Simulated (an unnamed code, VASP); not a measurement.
# Cross-check of Hf (linear Hf chain) between VASP and the unnamed code

Aim: how closely do two programs agree when they are given the same cell, functional and k mesh? The structure shown is the end of the unnamed-code relaxation below.

Calculated with the unnamed code; plane waves, with VASP 6.6.1 beside it; PBE.

## Step 1: Set-up

The cell holds 1 atom: 1 Hf. Cell: a = 7.500 Å, b = 7.500 Å, c = 2.600 Å, α = 90.0°, β = 90.0°, γ = 90.0°. Vacuum lies along a and b. The structure's axis is c.

## Step 2: unnamed code: relaxation, PBE

The unnamed code runs on its default PAW (the set named soft_2) files.

This run makes the geometry at which the two programs are then compared.

input.yaml reads:

```yaml
crystal:
  lattice:
    - [7.5, 0.0, 0.0]
    - [0.0, 7.5, 0.0]
    - [0.0, 0.0, 3.255]
  atoms:
    - { symbol: Hf, position: [0.5, 0.5, 0.0], spin: 1.0 }
magnetization:
  spin_polarized: true
kpoints:
  mp_grid: { grid: [1, 1, 25] }
scf:
  occupations: { method: fermi_dirac, width: 0.05 }
hamiltonian:
  xc: pbe
relax:
  cell: { fix: [a, b, alpha, beta, gamma] }
  max_steps: 60
```

Launch:

```bash
dft run input.yaml --threads 4 --pin off --max-ram 8192MiB --backend cpu --events-out ev --progress --plain --runs-dir out
```

Numbers of over 12 decimals in the logs are rounded to 6 here.

What it wrote:

```text
Engine: dft, aarch64-unknown-linux-gnu
Pseudopotentials: kind: paw
Pseudopotential: Hf, paw, valence charge 26, recommended cutoff 420 eV (normal), Hf.paw
Functional definition: PBE
  parameter kappa = 0.804
  parameter beta = 0.066725
  exchange = pbe_x(kappa = kappa, mu = beta*pi^2/3)
  correlation = pbe_c(beta = beta)
Crystal: 1 atoms, lattice volume = 183.094 Å³
Basis set: ecut = 420 eV, 3587 PW (Γ), exchange–correlation on 108×108×48 points (8 copies of the dense FFT grid, shifted against one another)
Bands: 18, of which v1, the nominal top of the filled ones, is band 13 counted from 1 (12 counted from 0)
Symmetry: 16 space group operations
Space group: P4/mmm (ITA 123), of the structure as read, at distance tolerance 5.7e-5 Å
Magnetic group: BNS 123.339 (UNI 999), of the structure as read, at distance tolerance 5.7e-5 Å
k-points: 13 of 25
Non-local potential: Hf, projectors of the file, l = 0: 3, l = 1: 2, l = 2: 2, l = 3: 3
PAW form: soft (Blöchl's): semilocal exchange-correlation on the pseudo side does not see the compensation charge
PAW one-centre angular grid: Hf, 590 points (default); XC on 64 Gauss nodes
Initial density: superposition of atomic densities (neutral atoms: chi_scale 0, normalization atom)
Starting moments: Σ|m| = 1 μB on 1 of 1 site
Initial wavefunctions: pseudopotential atomic-orbital guess
Functional: x = pbe(κ = 0.804, μ = 0.219515), c = pbe(β = 0.066725)
SCF iter   1: F=—  HF=-15716.484122 eV  |F-HF|=—  |Δ(HF+E_count)|=         —  Δρ=1.04e-2 (↑1.04e-2 ↓7.28e-3)  dr2=9.14e-1  dr2_m=1.10e-2  M=1.057 μB ∫|m|=1.057 μB  β_m=0.30  ethr=3.10e-3  ⟨swp⟩=4.8  Hψ=1968  notcnv=0
Mixer restart at iter 1: flushing history
preconditioner: auto → LDOS  [metal: Δε(μ)=0.048 eV  Ē_g=11.971 eV  σ=0.050 eV  W_gap=0.23  n_scr=22 (ndim 8)  ℏωp=11.6 eV  f_vac=0.642  D(μ)=4.92/eV (n_scr^D=30)]
spin=Collinear: LDOS preconditioning applied to the charge; magnetization (m = ρ↑ − ρ↓) channel mixes plain (no charge-response kernel on spin).
SCF iter   2: F=—  HF=-15716.428983 eV  |F-HF|=—  |Δ(HF+E_count)|=   5.51e-2  Δρ=6.89e-3 (↑6.89e-3 ↓5.04e-3)  dr2=4.48e-1  dr2_m=5.14e-3  M=1.089 μB ∫|m|=1.089 μB  β_m=0.59  ethr=3.10e-3  ⟨swp⟩=1.7  Hψ=704  notcnv=0
SCF iter   3: F=—  HF=-15716.358791 eV  |F-HF|=—  |Δ(HF+E_count)|=   7.02e-2  Δρ=2.49e-3 (↑2.45e-3 ↓2.49e-3)  dr2=3.00e-2  dr2_m=1.15e-3  M=1.181 μB ∫|m|=1.181 μB  β_m=0.80  ethr=1.72e-3  ⟨swp⟩=2.1  Hψ=668  notcnv=0
SCF iter   4: F=—  HF=-15716.436070 eV  |F-HF|=—  |Δ(HF+E_count)|=         —  Δρ=2.30e-3 (↑2.30e-3 ↓1.67e-3)  dr2=6.91e-3  dr2_m=4.93e-3  M=1.435 μB ∫|m|=1.435 μB  β_m=0.80  ethr=1.16e-4  ⟨swp⟩=2.3  Hψ=902  notcnv=0
Mixer restart at iter 4: flushing history
SCF iter   5: F=—  HF=-15716.446888 eV  |F-HF|=—  |Δ(HF+E_count)|=   1.08e-2  Δρ=2.01e-3 (↑2.01e-3 ↓1.76e-3)  dr2=3.68e-3  dr2_m=4.50e-3  M=1.612 μB ∫|m|=1.612 μB  β_m=0.80  ethr=2.66e-5  ⟨swp⟩=2.1  Hψ=939  notcnv=0
SCF iter   6: F=—  HF=-15716.454943 eV  |F-HF|=—  |Δ(HF+E_count)|=   8.05e-3  Δρ=2.45e-3 (↑2.45e-3 ↓2.30e-3)  dr2=4.66e-3  dr2_m=8.11e-3  M=1.819 μB ∫|m|=1.819 μB  β_m=0.45  ethr=1.42e-5  ⟨swp⟩=2.5  Hψ=948  notcnv=0
SCF iter   7: F=-15716.481150 eV  HF=-15716.475742 eV  |F-HF|=5.41e-3  |Δ(HF+E_count)|=   2.08e-2  Δρ=3.19e-3 (↑3.05e-3 ↓3.19e-3)  dr2=6.70e-3  dr2_m=1.47e-2  M=2.187 μB ∫|m|=2.187 μB  β_m=0.27  ethr=1.42e-5  ⟨swp⟩=2.0  Hψ=920  notcnv=0
SCF iter   8: F=-15716.496361 eV  HF=-15716.490664 eV  |F-HF|=5.70e-3  |Δ(HF+E_count)|=   1.49e-2  Δρ=2.37e-3 (↑2.37e-3 ↓2.35e-3)  dr2=4.43e-3  dr2_m=8.41e-3  M=2.376 μB ∫|m|=2.376 μB  β_m=0.87  ethr=1.42e-5  ⟨swp⟩=2.0  Hψ=879  notcnv=0
SCF iter   9: F=-15716.502762 eV  HF=-15716.501716 eV  |F-HF|=1.05e-3  |Δ(HF+E_count)|=   1.11e-2  Δρ=9.97e-4 (↑8.31e-4 ↓9.97e-4)  dr2=5.28e-4  dr2_m=1.28e-3  M=2.463 μB ∫|m|=2.463 μB  β_m=0.93  ethr=1.42e-5  ⟨swp⟩=2.0  Hψ=921  notcnv=0
SCF iter  10: F=-15716.503164 eV  HF=-15716.502975 eV  |F-HF|=1.89e-4  |Δ(HF+E_count)|=   1.26e-3  Δρ=7.13e-4 (↑5.73e-4 ↓7.13e-4)  dr2=2.75e-4  dr2_m=6.29e-4  M=2.471 μB ∫|m|=2.471 μB  β_m=0.96  ethr=2.03e-6  ⟨swp⟩=2.6  Hψ=791  notcnv=0
SCF iter  11: F=-15716.503343 eV  HF=-15716.503323 eV  |F-HF|=2.02e-5  |Δ(HF+E_count)|=   3.48e-4  Δρ=1.99e-4 (↑1.21e-4 ↓1.99e-4)  dr2=1.76e-5  dr2_m=4.01e-5  M=2.475 μB ∫|m|=2.475 μB  β_m=0.98  ethr=1.06e-6  ⟨swp⟩=2.0  Hψ=784  notcnv=0
SCF iter  12: F=-15716.503366 eV  HF=-15716.503365 eV  |F-HF|=1.12e-6  |Δ(HF+E_count)|=   4.14e-5  Δρ=2.56e-5 (↑2.28e-5 ↓2.56e-5)  dr2=1.11e-6  dr2_m=6.80e-7  M=2.476 μB ∫|m|=2.476 μB  β_m=0.99  ethr=6.78e-8  ⟨swp⟩=2.4  Hψ=846  notcnv=0
SCF iter  13: F=-15716.503367 eV  HF=-15716.503367 eV  |F-HF|=3.91e-7  |Δ(HF+E_count)|=   1.90e-6  Δρ=1.97e-5 (↑1.97e-5 ↓1.17e-5)  dr2=4.41e-7  dr2_m=3.06e-7  M=2.476 μB ∫|m|=2.476 μB  β_m=1.00  ethr=4.26e-9  ⟨swp⟩=2.1  Hψ=818  notcnv=0
[...]
SCF iter   9: F=-15717.177867 eV  HF=-15717.177867 eV  |F-HF|=2.34e-9  |Δ(HF+E_count)|=   3.62e-9  Δρ=7.41e-7 (↑7.41e-7 ↓5.09e-7)  dr2=1.06e-9  dr2_m=2.01e-10  M=0.166 μB ∫|m|=0.166 μB  β_m=0.52  ethr=3.71e-11  ⟨swp⟩=3.0  Hψ=1997  notcnv=0
iter 10 did not close the SCF: its close was put off for a magnetic moment that had not settled (scf_convergence_deferred on its scf_iter line)
SCF iter  10: F=-15717.177867 eV  HF=-15717.177867 eV  |F-HF|=1.24e-10  |Δ(HF+E_count)|=   3.55e-9  Δρ=3.06e-7 (↑3.06e-7 ↓2.09e-7)  dr2=9.82e-11  dr2_m=5.89e-11  M=0.166 μB ∫|m|=0.166 μB  β_m=0.57  ethr=3.97e-12  ⟨swp⟩=2.3  Hψ=1474  notcnv=0
SCF iter  11: F=-15717.177867 eV  HF=-15717.177867 eV  |F-HF|=1.11e-10  |Δ(HF+E_count)|=  3.02e-10  Δρ=1.23e-7 (↑1.23e-7 ↓1.10e-7)  dr2=1.15e-11  dr2_m=1.44e-11  M=0.166 μB ∫|m|=0.166 μB  ethr=1.00e-12  ⟨swp⟩=1.5  Hψ=1504  notcnv=0
SCF 6 converged in 11 iterations: F = -15717.177867 eV  dr2 = 1.15e-11
relax step   6: F+E_penalty+E_count = -15717.17786700 eV  Δ(F+E_penalty+E_count) = -1.426e-3 eV  max|allowed force component| = 0.000e0 eV/Å  Δτ_max = 0.0000 Å  P = -0.235 GPa  Ω = 146.112 Å³  energy of the carried Pulay correction = +1.613e-3 eV  fix = [a, b, alpha, beta, gamma]  reactions: a -0.377, b -0.377 GPa  (11 SCF iters, dr2 threshold 1.00e-7 eV, accepted)
[...]
relax step   7: F+E_penalty+E_count = -15717.17788346 eV  Δ(F+E_penalty+E_count) = -1.646e-5 eV  max|allowed force component| = 0.000e0 eV/Å  Δτ_max = 0.0000 Å  P = -0.251 GPa  Ω = 146.264 Å³  energy of the carried Pulay correction = +1.606e-3 eV  fix = [a, b, alpha, beta, gamma]  reactions: a -0.377, b -0.377 GPa  (8 SCF iters, dr2 threshold 6.29e-9 eV, accepted)
[...]
relax step   8: F+E_penalty+E_count = -15717.17702782 eV  Δ(F+E_penalty+E_count) = +8.556e-4 eV  max|allowed force component| = 0.000e0 eV/Å  Δτ_max = 0.0000 Å  P = -0.255 GPa  Ω = 146.264 Å³  fix = [a, b, alpha, beta, gamma]  reactions: a -0.380, b -0.380 GPa  stress off target by 4.91e-3 GPa on what of the cell is left free  SCF on the basis re-selected at this cell (its energy is not comparable with the rows above)  (8 SCF iters)
basis re-selected at this cell: Δ(F+E_penalty+E_count) = +8.556e-4 eV, ΔP = -0.003 GPa vs the last step (what re-selecting the basis moved, of the pressure what is left beyond the Pulay correction that the steps carried, after the strain that the cell walked since its last selection, with what the two solves' SCF thresholds leave and, on support functions, any second-order correction that the steps lacked; it is no measure of the basis error at this ecutwfc). The dense FFT grid was sized anew with the basis: this SCF ran on 54×54×18 points, the steps before it on 54×54×24, so part of this shift can come from that change (see relax.cell in the input reference). [rest of the remark cut]
SCF converged after 8 iterations
Magnetization: 0.1685 μB (13.0842 up, 12.9158 down)
Absolute magnetization: 0.1694 μB (∫|ρ↑−ρ↓|, with the PAW one-centre terms)
Spin contamination: 0.0007 ħ² per cell (⟨S²⟩ above its minimum at these occupations)
Per-site moments (μB) at R_I (Å): [(0.063028, 1.072600)]
Free energy (F): -15717.177028 eV
Harris-Foulkes:  -15717.177028 eV  (|F-HF|=0.00e0)
Internal energy: -15717.155001 eV  (E = F + TS)
E sigma→0 (E₀):  -15717.166015 eV
Entropy (-TS):   -0.022027 eV (-22.027 meV/atom)
Fermi energy:    0.372982 eV
--- Per-component energies (eV) ---
  E_band       = -484.090536
  E_kinetic    = 425.903339
  E_local      = -11772.778754  (includes V_loc(G=0)·N_el)
  E_nonlocal   = -1244.502470
  E_hartree    = 5474.325624
  E_xc         = -297.834906
  E_vxc        = -263.012714  (∫ρ·V_xc dr)
  E_paw        = -6927.759997  (= ΣΔE_a)
  E_vpaw       = 1421.649148  (= ΣTr[D̂ρ^β])
  E_aug_tail   = -0.000001  (compensation charges beyond the density's cutoff)
  E_ewald      = -1374.507836
  E_smearing   = -0.022027  (= −TS)
  E_closure    = 0.000000  (closes the sum)
  Σ components = -15717.177028   (vs F -15717.177028, Δ=0.00e0)
--- Forces (eV/Å), atoms counted from 1 ---
  atom   1  Hf     0.00000000     0.00000000     0.00000000
  max |Σ_I F_I| component: 0.00e0 eV/Å
--- Stress (GPa, compression-positive) ---
       -0.379568       0.000000       0.000000
        0.000000      -0.379568       0.000000
        0.000000       0.000000      -0.004912
  P = ⅓ Tr σ = -0.2547 GPa (-2.547 kbar)
--- Relaxed structure (7 steps of the walk, 7 accepted, 1 SCFs on fresh bases) ---
  F+E_penalty+E_count = -15717.17702782 eV   max|allowed force component| = 0.000e0 eV/Å   (the final SCF, on the basis selected at the relaxed cell)
  cell:  # Å, volume = 146.2636 Å³
    - [7.5, 0.0, 0.0]
    - [0.0, 7.5, 0.0]
    - [0.0, 0.0, 2.600243]
  atoms:
    - { symbol: Hf, position: [0.5, 0.5, 0.0] }
```

Elapsed: 20 s, on 4 threads of Arm Neoverse V1, shared host; peak memory 0.47 GiB.

## Step 3: VASP: single point, PBE

The same cell, functional, mesh and smearing now go to VASP, with its own data sets.

Lines of VASP's logs that name or quote its potential files are left out.

INCAR reads:

```
SYSTEM = Hf
PREC = Accurate
ENCUT = 500
EDIFF = 1E-06
NELM = 200
ISMEAR = -1
SIGMA = 0.05
LREAL = .FALSE.
ALGO = Normal
GGA = PE
NBANDS = 12
ISPIN = 2
MAGMOM = 0.06
LASPH = .TRUE.
LMAXMIX = 4
LORBIT = 11
LWAVE = .FALSE.
LCHARG = .FALSE.
ISIF = 2
GGA_COMPAT = .FALSE.
```

POSCAR reads:

```
Hf
1.0
    7.5000000000      0.0000000000      0.0000000000
    0.0000000000      7.5000000000      0.0000000000
    0.0000000000      0.0000000000      2.6002425028
Hf
1
Direct
    0.5000000000      0.5000000000      0.0000000000
```

KPOINTS reads:

```
Automatic mesh
0
Gamma
1 1 25
0 0 0
```

PAW data sets: Hf_pv (PBE family, release 64).

Launch:

```bash
mpirun -np 1 vasp_std
```

What it wrote:

```text
[banner, memory and clock lines left out]
running    1 mpi-ranks, on    1 nodes
 distrk:  each k-point on    1 cores,    1 groups
 distr:  one band on    1 cores,    1 groups

 POSCAR found type information on POSCAR Hf
 POSCAR found :  1 types and       1 ions
 LDA part: xc-table for (Slater+PW92), standard interpolation
 POSCAR, INCAR and KPOINTS ok, starting setup
 FFT: planning ... GRIDC
 FFT: planning ... GRID_SOFT
 FFT: planning ... GRID
 WAVECAR not read
 entering main loop
       N       E                     dE             d eps       ncg     rms          rms(c)
DAV:   1     0.109308314517E+02    0.10931E+02   -0.46985E+03   832   0.528E+02
DAV:   2    -0.506185746595E+01   -0.15993E+02   -0.13783E+02   984   0.868E+01
DAV:   3    -0.641133669599E+01   -0.13495E+01   -0.12827E+01   808   0.143E+01
DAV:   4    -0.643121157618E+01   -0.19875E-01   -0.19829E-01   804   0.205E+00
DAV:   5    -0.643160440991E+01   -0.39283E-03   -0.39276E-03   804   0.232E-01    0.209E+01
DAV:   6    -0.591550851328E+01    0.51610E+00   -0.33692E-01   708   0.309E+00    0.108E+01
DAV:   7    -0.574065797174E+01    0.17485E+00   -0.36216E-01   840   0.349E+00    0.160E+00
DAV:   8    -0.573389362411E+01    0.67643E-02   -0.27032E-02   804   0.978E-01    0.115E+00
DAV:   9    -0.573627802751E+01   -0.23844E-02   -0.52747E-03   932   0.436E-01    0.656E-01
DAV:  10    -0.573476125598E+01    0.15168E-02   -0.23660E-03   828   0.234E-01    0.176E-01
DAV:  11    -0.573487934094E+01   -0.11808E-03   -0.80335E-04   780   0.151E-01    0.143E-01
DAV:  12    -0.573504756776E+01   -0.16823E-03   -0.14488E-04   648   0.720E-02    0.360E-02
DAV:  13    -0.573519678190E+01   -0.14921E-03   -0.66453E-05   632   0.383E-02    0.615E-02
DAV:  14    -0.573530922277E+01   -0.11244E-03   -0.10227E-04   696   0.449E-02    0.198E-02
DAV:  15    -0.573535596780E+01   -0.46745E-04   -0.18872E-05   640   0.241E-02    0.238E-02
DAV:  16    -0.573538338516E+01   -0.27417E-04   -0.57038E-06   716   0.134E-02    0.254E-02
DAV:  17    -0.573534775198E+01    0.35633E-04   -0.11529E-05   640   0.200E-02    0.247E-02
DAV:  18    -0.573533014442E+01    0.17608E-04   -0.54898E-06   736   0.138E-02    0.226E-02
DAV:  19    -0.573528651610E+01    0.43628E-04   -0.26076E-04   648   0.954E-02    0.956E-03
DAV:  20    -0.573529275369E+01   -0.62376E-05   -0.16161E-05   652   0.255E-02    0.445E-03
DAV:  21    -0.573529530936E+01   -0.25557E-05   -0.39938E-06   632   0.119E-02    0.308E-03
DAV:  22    -0.573529635933E+01   -0.10500E-05   -0.12255E-06   672   0.565E-03    0.240E-03
DAV:  23    -0.573529663316E+01   -0.27382E-06   -0.65701E-07   600   0.428E-03
   1 F= -.57352966E+01 E0= -.57227648E+01  d E =-.250637E-01  mag=    -0.0001
```

Hardware: 1 MPI rank of Intel Xeon Platinum 8375C at 2.90GHz (Ice Lake), shared host.

Parts of OUTCAR (step 3):

```text
ion  position               nearest neighbor table
   1  0.500  0.500  0.000-

  LATTYP: Found a simple tetragonal cell.
 ALAT       =     7.5000000000
 C/A-ratio  =     0.3466990004

 Subroutine GETGRP returns: Found 16 space group operations
 (whereof 16 operations were pure point group operations)

The static configuration has the point symmetry D_4h.

 Found     13 irreducible k-points:

   k-points           NKPTS =     13   k-points in BZ     NKDIM =     13   number of bands    NBANDS=     12

   dimension x,y,z NGX =    56 NGY =   56 NGZ =   20
   dimension x,y,z NGXF=   112 NGYF=  112 NGZF=   40

   ENCUT  =  500.0 eV  36.75 Ry    6.06 a.u.  13.67 13.67  4.74*2*pi/ulx,y,z

   NELECT =      10.0000    total number of electrons

 k-points in reciprocal lattice and weights: Automatic mesh
   0.00000000  0.00000000  0.00000000       0.040
   0.00000000  0.00000000  0.04000000       0.080
   0.00000000  0.00000000  0.08000000       0.080
   0.00000000  0.00000000  0.12000000       0.080
   0.00000000  0.00000000  0.16000000       0.080
   0.00000000  0.00000000  0.20000000       0.080
   0.00000000  0.00000000  0.24000000       0.080
   0.00000000  0.00000000  0.28000000       0.080
   0.00000000  0.00000000  0.32000000       0.080
   0.00000000  0.00000000  0.36000000       0.080
   0.00000000  0.00000000  0.40000000       0.080
   0.00000000  0.00000000  0.44000000       0.080
   0.00000000  0.00000000  0.48000000       0.080

 average (electrostatic) potential at core
       1 -44.9198

 E-fermi :  -1.9026

 spin component 1
 k-point     1 :       0.0000    0.0000    0.0000
  band No.  band energies     occupation
      1     -33.5379      1.00000
      2     -33.5379      1.00000
      3     -31.6499      1.00000
      4      -5.7932      1.00000
      5      -2.9184      1.00000
      6      -1.8992      0.48302
      7      -1.7550      0.04966
      8      -0.7580      0.00000
      9      -0.7580      0.00000
     10       1.2188      0.00000
    ...

 k-point     2 :       0.0000    0.0000    0.0400
  band No.  band energies     occupation
      1     -33.5337      1.00000
      2     -33.5337      1.00000
      3     -31.6893      1.00000
      4      -5.7054      1.00000
      5      -2.8547      1.00000
      6      -1.8735      0.35849
      7      -1.7303      0.03088
      8      -0.7660      0.00000
      9      -0.7660      0.00000
     10       1.2521      0.00000
    ...

 k-point     3 :       0.0000    0.0000    0.0800
  band No.  band energies     occupation
      1     -33.5213      1.00000
      2     -33.5213      1.00000
      3     -31.8039      1.00000
      4      -5.4525      1.00000
      5      -2.6589      1.00000
      6      -1.7970      0.10794
      7      -1.6567      0.00726
      8      -0.7986      0.00000
      9      -0.7986      0.00000
     10       1.3518      0.00000
    ...

 k-point     4 :       0.0000    0.0000    0.1200
  band No.  band energies     occupation
      1     -33.5016      1.00000
      2     -33.5016      1.00000
      3     -31.9834      1.00000
      4      -5.0642      1.00000
      5      -2.3171      0.99975
      6      -1.6715      0.00973
      7      -1.5361      0.00065
      8      -0.8806      0.00000
      9      -0.8806      0.00000
     10       1.5173      0.00000
    ...

 k-point     5 :       0.0000    0.0000    0.1600
  band No.  band energies     occupation
      1     -33.4756      1.00000
      2     -33.4756      1.00000
      3     -32.2126      1.00000
      4      -4.5847      1.00000
      5      -1.8118      0.13977
      6      -1.5002      0.00032
      7      -1.3716      0.00002
      8      -1.0444      0.00000
      9      -1.0444      0.00000
    ...

 k-point     6 :       0.0000    0.0000    0.2000
  band No.  band energies     occupation
      1     -33.4448      1.00000
      2     -33.4448      1.00000
      3     -32.4736      1.00000
      4      -4.0587      1.00000
      5      -1.3080      0.00001
      6      -1.3080      0.00001
      7      -1.2879      0.00000
      8      -1.1681      0.00000
      9      -1.1363      0.00000
    ...

  Total       -0.3451906     -0.3451906     -0.1869600      0.0000000      0.0000000     -0.0000000
  in kB       -3.7812304     -3.7812304     -2.0479672      0.0000000      0.0000000     -0.0000000
  external PRESSURE =      -3.2034760 kB  Pullay stress =       0.0000000 kB

  energy-cutoff  :      500.00
  volume of cell :      146.26
      direct lattice vectors                 reciprocal lattice vectors
     7.500000000  0.000000000  0.000000000     0.133333333  0.000000000  0.000000000
     0.000000000  7.500000000  0.000000000     0.000000000  0.133333333  0.000000000
     0.000000000  0.000000000  2.600242503     0.000000000  0.000000000  0.384579515

 POSITION                                       TOTAL-FORCE (eV/Angst)
 -----------------------------------------------------------------------------------
      3.75000      3.75000      0.00000         0.000000      0.000000      0.000000
 -----------------------------------------------------------------------------------
    total drift:                                0.000000      0.000000      0.000000

  FREE ENERGIE OF THE ION-ELECTRON SYSTEM (eV)
  ---------------------------------------------------
  free  energy   TOTEN  =        -5.7352966332 eV

  energy  without entropy=       -5.7102329237  energy(sigma->0) =       -5.72276478

 total charge
# of ion       s       p       d       tot
------------------------------------------
    1        0.453   6.069   1.722   8.244

 magnetization (x)
# of ion       s       p       d       tot
------------------------------------------
    1       -0.000  -0.000  -0.000  -0.000

[... 6 further parts left out ...]
```

Harder data sets than Hf_pv exist (the GW ones), and pressures, volumes and forces can shift noticeably with them.

## Step 4: Side by side

Known differences besides the potentials themselves: VASP starts from the moments at which the unnamed code ended; the data sets hold 26 valence electrons in the unnamed code (on its default PAW (the set named soft_2) files) and 10 in VASP; the cutoff is 420 eV in the unnamed code and 500 eV in VASP; the unnamed code's pressure holds a Pulay correction, VASP's none; site moments are counted in spheres of each program's own size. Total energies have different zeros and are not compared.

Compared:

| quantity | unnamed code | VASP | difference |
| --- | --- | --- | --- |
| pressure (GPa) | -0.25 | -0.32 | +0.07 |
| total moment (μB) | 0.17 | 0.00 | +0.17 |
| moment on Hf1 (μB) | 0.06 | 0.00 | +0.06 |

## Step 5: Results

| Quantity | Value |
| --- | --- |
| difference in total moment (single point, PBE) | 0.17 μB |

In words: The difference in total moment is 0.17 μB (single point, PBE). The data sets hold unlike numbers of valence electrons (26 in the unnamed code and 10 in VASP), so part of the differences may come from the potentials. How closely two codes agree says nothing of how well the functional describes the real material.

[Lines on the potential files, build, host, timing and source positions are cut from VASP's logs without a mark.]

[Logs are printed without paths, hosts, clocks, repeated set-up lines and the standing remarks that a program may print on its own settings, such as how far it seeks lower states.]

[Hosts, paths, dates, database ids (printed as entryN), source tags and the programs' standing remarks are cut or masked in the printed files.]

[VASP runs that did not converge can be left out without a line of their own.]
